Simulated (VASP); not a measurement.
Data:

```xyz
8
Lattice="3.4683 0.0000 0.0000 0.0000 3.4683 0.0000 0.0000 0.0000 24.8866" Properties=species:S:1:pos:R:3 pbc="T T T"
Y      0.0000     1.7342     8.7646
Y      1.7342     0.0000    11.2170
Y      0.0000     1.7342    13.6695
Y      1.7342     0.0000    16.1220
N      0.0000     1.7342    11.2170
N      1.7342     0.0000     8.7646
N      0.0000     1.7342    16.1220
N      1.7342     0.0000    13.6695
```

These are PBE GGA, VASP's PBE PAW potentials (set 64) (plane waves; VASP 6.6.1) values and carry that method's errors. Run with PREC = Normal, EDIFF = 1E-5, 450 eV cut-off, 6×6×1 Γ-centred mesh, Gaussian smearing of 0.050 eV, potentials Y_sv N.

At this cut-off the stress carries a Pulay error, which pulls relaxed volumes low.

The ions are relaxed. Predict the relaxed structure.

```xyz
8
Lattice="3.4683 0.0000 0.0000 0.0000 3.4683 0.0000 0.0000 0.0000 24.8866" Properties=species:S:1:pos:R:3 pbc="T T T"
Y      0.0000     1.7342     8.8297
Y      1.7342     0.0000    11.2140
Y      3.4683     1.7342    13.6726
Y      1.7342     0.0000    16.0568
N      3.4683     1.7342    11.1866
N      1.7342     0.0000     8.8714
N      0.0000     1.7342    16.0152
N      1.7342     0.0000    13.7000
```

How much energy does the relaxation gain?

The energy (σ→0) changes by -9.8 meV/atom, in 11 ionic steps.

| step | E(σ→0) (eV) | max force (eV/Å) | pressure (GPa) | volume (Å³) |
|---|---|---|---|---|
| 1 | -71.3580 | 0.509 | -2.49 | 299.37 |
| 2 | -71.3940 | 0.336 | -2.36 | 299.37 |
| 3 | -71.4195 | 0.314 | -1.99 | 299.37 |
| 4 | -71.4201 | 0.256 | -2.05 | 299.37 |
| 5 | -71.4287 | 0.154 | -1.85 | 299.37 |
| 6 | -71.4288 | 0.123 | -1.87 | 299.37 |
| 7 | -71.4316 | 0.098 | -1.79 | 299.37 |
| 8 | -71.4359 | 0.065 | -1.54 | 299.37 |
| 9 | -71.4361 | 0.070 | -1.48 | 299.37 |
| 10 | -71.4362 | 0.070 | -1.50 | 299.37 |
| 11 | -71.4367 | 0.010 | -1.49 | 299.37 |

The cell is a thin slab with vacuum, built from YN (rock salt): (100) face.
